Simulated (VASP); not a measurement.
Method: PBEsol GGA, VASP's PBE PAW potentials (set 64) (plane waves; VASP).

The input files of a VASP run:

INCAR:
```
SYSTEM = C
PREC = Accurate; ENCUT = 620; LREAL = .FALSE.
LASPH = .TRUE.
EDIFF = 1E-6; NELM = 100; ALGO = Normal
ISMEAR = 0; SIGMA = 0.05
GGA = PS
IBRION = 2; NSW = 30; ISIF = 3
EDIFFG = -0.01
LWAVE = .FALSE.; LCHARG = .FALSE.
LATTICE_CONSTRAINTS = .FALSE. .FALSE. .TRUE.
```

KPOINTS:
```
Regular mesh
0
G
  9 9 6
0 0 0
```

POSCAR:
```
C
1.0
  2.5654673305   0.0000000000   0.0000000000
  0.0000000000   2.5151640495   0.0000000000
  0.0000000000   0.0000000000   3.5277994008
C
4
Cartesian
  0.0000000000   0.0000000000   0.0000000000
  1.2827336653   0.0000000000   0.8819498502
  1.2827336653   1.2575820248   1.7638997004
  0.0000000000   1.2575820248   2.6458495506
```

POTCAR, in this order: C (PBE.64 set). Program: vasp_std.

The resulting files:

OUTCAR:
```
 ion  position               nearest neighbor table
   1  0.000  0.000  0.000-   4 1.54   4 1.54   2 1.56   2 1.56
   2  0.500  0.000  0.250-   3 1.54   3 1.54   1 1.56   1 1.56
   3  0.500  0.500  0.500-   2 1.54   2 1.54   4 1.56   4 1.56
   4  0.000  0.500  0.750-   1 1.54   1 1.54   3 1.56   3 1.56
  LATTYP: Found a simple orthorhombic cell.
 ALAT       =     2.5151640495
 B/A-ratio  =     1.0200000000
 C/A-ratio  =     1.4026120489
 Subroutine PRICEL returns following result:
  LATTYP: Found a body centered orthorhombic cell.
 ALAT       =     2.5151640495
 B/A-ratio  =     1.0200000000
 C/A-ratio  =     1.4026120489
 Subroutine GETGRP returns: Found  8 space group operations
The static configuration has the point symmetry C_2v.
 The point group associated with its full space group is D_2h.
The dynamic configuration has the point symmetry C_2v.
 Subroutine INISYM returns: Found  8 space group operations
 Subroutine IBZKPT returns following result:
 Found    100 irreducible k-points:

 Following reciprocal coordinates:
            Coordinates               Weight
  0.000000  0.000000  0.000000      1.000000
  0.111111  0.000000  0.000000      2.000000
  0.222222  0.000000  0.000000      2.000000
  0.333333  0.000000  0.000000      2.000000
  0.444444  0.000000  0.000000      2.000000
  0.000000  0.111111  0.000000      2.000000
  0.111111  0.111111  0.000000      4.000000
  0.222222  0.111111  0.000000      4.000000
  0.333333  0.111111  0.000000      4.000000
  0.444444  0.111111  0.000000      4.000000
  0.000000  0.222222  0.000000      2.000000
  0.111111  0.222222  0.000000      4.000000
  0.222222  0.222222  0.000000      4.000000
  0.333333  0.222222  0.000000      4.000000
  0.444444  0.222222  0.000000      4.000000
  0.000000  0.333333  0.000000      2.000000
  0.111111  0.333333  0.000000      4.000000
  0.222222  0.333333  0.000000      4.000000
  0.333333  0.333333  0.000000      4.000000
  0.444444  0.333333  0.000000      4.000000
  0.000000  0.444444  0.000000      2.000000
  0.111111  0.444444  0.000000      4.000000
  0.222222  0.444444  0.000000      4.000000
  0.333333  0.444444  0.000000      4.000000
  0.444444  0.444444  0.000000      4.000000
  0.000000  0.000000  0.166667      2.000000
  0.111111  0.000000  0.166667      4.000000
  0.222222  0.000000  0.166667      4.000000
  0.333333  0.000000  0.166667      4.000000
  0.444444  0.000000  0.166667      4.000000
  0.000000  0.111111  0.166667      4.000000
  0.111111  0.111111  0.166667      8.000000
  0.222222  0.111111  0.166667      8.000000
  0.333333  0.111111  0.166667      8.000000
  0.444444  0.111111  0.166667      8.000000
  0.000000  0.222222  0.166667      4.000000
  0.111111  0.222222  0.166667      8.000000
  0.222222  0.222222  0.166667      8.000000
  0.333333  0.222222  0.166667      8.000000
  0.444444  0.222222  0.166667      8.000000
   k-points           NKPTS =    100   k-points in BZ     NKDIM =    100   number of bands    NBANDS=     12
   number of dos      NEDOS =    301   number of ions     NIONS =      4
   total plane-waves  NPLWV =  14400
   dimension x,y,z NGX =    24 NGY =   20 NGZ =   30
   dimension x,y,z NGXF=    48 NGYF=   40 NGZF=   60
   ions per type =               4
   PREC   = accura    normal or accurate (medium, high low for compatibility)
   ISTART =      0    job   : 0-new  1-cont  2-samecut
   ICHARG =      2    charge: 1-file 2-atom 10-const
   ISPIN  =      1    spin polarized calculation?
   LNONCOLLINEAR =      F non collinear calculations
...
```

OSZICAR:
```
       N       E                     dE             d eps       ncg     rms          rms(c)
DAV:   1     0.354977152549E+02    0.35498E+02   -0.98656E+03  2400   0.152E+03
DAV:   2    -0.371809531332E+02   -0.72679E+02   -0.67140E+02  3452   0.227E+02
DAV:   3    -0.397636289493E+02   -0.25827E+01   -0.25674E+01  3108   0.413E+01
DAV:   4    -0.397885395065E+02   -0.24911E-01   -0.24865E-01  3036   0.433E+00
DAV:   5    -0.397889652351E+02   -0.42573E-03   -0.42555E-03  3020   0.510E-01    0.783E+00
DAV:   6    -0.388160106076E+02    0.97295E+00   -0.64160E-01  2672   0.634E+00    0.462E+00
DAV:   7    -0.384766198700E+02    0.33939E+00   -0.73513E-01  2740   0.694E+00    0.945E-01
DAV:   8    -0.384773500477E+02   -0.73018E-03   -0.13615E-02  2964   0.998E-01    0.362E-02
DAV:   9    -0.384773897339E+02   -0.39686E-04   -0.12830E-04  2948   0.107E-01    0.235E-02
DAV:  10    -0.384774066151E+02   -0.16881E-04   -0.12239E-05  2908   0.364E-02    0.306E-03
DAV:  11    -0.384774062156E+02    0.39943E-06   -0.57206E-07  2080   0.633E-03
   1 F= -.38477406E+02 E0= -.38477406E+02  d E =-.384774E+02
       N       E                     dE             d eps       ncg     rms          rms(c)
DAV:   1    -0.384777159695E+02   -0.30935E-03   -0.23032E-01  2644   0.476E+00    0.204E-01
DAV:   2    -0.384774990440E+02    0.21693E-03   -0.38069E-03  3012   0.562E-01    0.125E-01
DAV:   3    -0.384772643928E+02    0.23465E-03   -0.48245E-04  2828   0.184E-01    0.169E-02
DAV:   4    -0.384772639872E+02    0.40557E-06   -0.95470E-06  2984   0.288E-02
   2 F= -.38477264E+02 E0= -.38477264E+02  d E =0.142228E-03
       N       E                     dE             d eps       ncg     rms          rms(c)
DAV:   1    -0.384792018244E+02   -0.19374E-02   -0.59858E-02  2608   0.244E+00    0.105E-01
DAV:   2    -0.384791459226E+02    0.55902E-04   -0.99720E-04  3044   0.288E-01    0.636E-02
DAV:   3    -0.384790868319E+02    0.59091E-04   -0.12299E-04  2796   0.934E-02    0.839E-03
DAV:   4    -0.384790870500E+02   -0.21805E-06   -0.25367E-06  2828   0.149E-02
   3 F= -.38479087E+02 E0= -.38479087E+02  d E =-.168083E-02
       N       E                     dE             d eps       ncg     rms          rms(c)
DAV:   1    -0.384788237754E+02    0.26306E-03   -0.52927E-02  2656   0.222E+00    0.554E-02
DAV:   2    -0.384788517871E+02   -0.28012E-04   -0.73502E-04  2980   0.247E-01    0.354E-02
DAV:   3    -0.384788309502E+02    0.20837E-04   -0.50104E-05  2796   0.670E-02    0.474E-03
DAV:   4    -0.384788309263E+02    0.23881E-07   -0.28274E-06  2732   0.156E-02
   4 F= -.38478831E+02 E0= -.38478831E+02  d E =0.256124E-03
       N       E                     dE             d eps       ncg     rms          rms(c)
DAV:   1    -0.384792200244E+02   -0.38907E-03   -0.21046E-02  2648   0.140E+00    0.352E-02
DAV:   2    -0.384792309318E+02   -0.10907E-04   -0.29157E-04  2980   0.156E-01    0.223E-02
DAV:   3    -0.384792229540E+02    0.79779E-05   -0.19855E-05  2808   0.423E-02    0.292E-03
DAV:   4    -0.384792230214E+02   -0.67388E-07   -0.10709E-06  1812   0.983E-03
   5 F= -.38479223E+02 E0= -.38479223E+02  d E =-.135971E-03
```

OUTCAR:
```
------------------------ aborting loop because EDIFF is reached ----------------------------------------
  FORCE on cell =-STRESS in cart. coord.  units (eV):
  Direction    XX          YY          ZZ          XY          YZ          ZX
  --------------------------------------------------------------------------------------
  Total       -3.2179250     -0.1472969     -0.0048712      0.0000000      0.0000000      0.0000000
  in kB     -225.3967246    -10.3172825     -0.3411979      0.0000000      0.0000000      0.0000000
  external PRESSURE =     -78.6850683 kB  Pullay stress =       0.0000000 kB
  volume of cell :       22.87
      direct lattice vectors                 reciprocal lattice vectors
     2.565467331  0.000000000  0.000000000     0.389792529  0.000000000  0.000000000
     0.000000000  2.515164050  0.000000000     0.000000000  0.397588380  0.000000000
     0.000000000  0.000000000  3.544917234     0.000000000  0.000000000  0.282094033
 POSITION                                       TOTAL-FORCE (eV/Angst)
 -----------------------------------------------------------------------------------
      0.00000      0.00000      0.00086        -0.000000      0.000000      0.000314
      1.28273      0.00000      0.88537         0.000000     -0.000000     -0.000314
      1.28273      1.25758      1.77332        -0.000000      0.000000      0.000314
      0.00000      1.25758      2.65782         0.000000      0.000000     -0.000314
 -----------------------------------------------------------------------------------
    total drift:                                0.000000      0.000000      0.000000
  FREE ENERGIE OF THE ION-ELECTRON SYSTEM (eV)
  ---------------------------------------------------
  free  energy   TOTEN  =       -38.4792230214 eV

  energy  without entropy=      -38.4792230213  energy(sigma->0) =      -38.47922302

 reached required accuracy - stopping structural energy minimisation
```
(Selected blocks of OUTCAR.)

**CONTCAR**
```
C
   1.00000000000000
     2.5654673305000002    0.0000000000000000    0.0000000000000000
     0.0000000000000000    2.5151640495000001    0.0000000000000000
     0.0000000000000000    0.0000000000000000    3.5449172344671602
  C
     4
Direct
     0.0000000000000000    0.0000000000000000    0.0002436144922680
     0.5000000000000000    0.0000000000000000    0.2497563855077320
     0.5000000000000000    0.5000000000000000    0.5002436144922681
     0.0000000000000000    0.5000000000000000    0.7497563855077320
```

The compound is C in the diamond structure. This cell is a film held at an in-plane strain of +2 % and +0 %. Symmetry was kept, so distortions that lower it aren't found.
